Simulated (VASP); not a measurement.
```xyz
6
Lattice="4.2103 0.0000 0.0000 0.0000 4.2103 0.0000 0.0000 0.0000 4.2103" Properties=species:S:1:pos:R:3 pbc="T T T"
Nb     0.0000     2.1052     2.1052
Nb     2.1052     0.0000     2.1052
Nb     2.1052     2.1052     0.0000
O      2.1052     0.0000     0.0000
O      0.0000     2.1052     0.0000
O      0.0000     0.0000     2.1052
```

Calculation: LDA (Ceperley-Alder, Perdew-Zunger), VASP's LDA PAW potentials (set 64) (plane waves; VASP). Numerical set-up: 400 eV cut-off, 4×4×4 Γ-centred mesh, Gaussian smearing of 0.20 eV, potentials Nb_sv O.

At this cut-off the stress carries a Pulay error, which pulls relaxed volumes low.

**Question.** What does the run give for the energy per atom (σ→0), pressure, band gap (on the k-mesh) with the smallest direct gap where there is one?

**Answer.** 
```
Property                                                     Value
------------------------  ----------------------------------------
band gap (on the k-mesh)  none (metal, semimetal or under 0.01 eV)
energy per atom (σ→0)                              -10.665 eV/atom
pressure                                                -12.84 GPa
```

Only differences to runs with the same potentials and settings are physical.

The structure comes from a measured NbO entry (Pm-3m) of the Crystallography Open Database, whose conditions weren't checked. The cell was not relaxed at this level. The k-mesh is coarse (spacing up to 0.37 per Å, 2π included), so the numbers may not be converged in it. The electron count is odd and the run is not spin-polarised, which forces a metal.
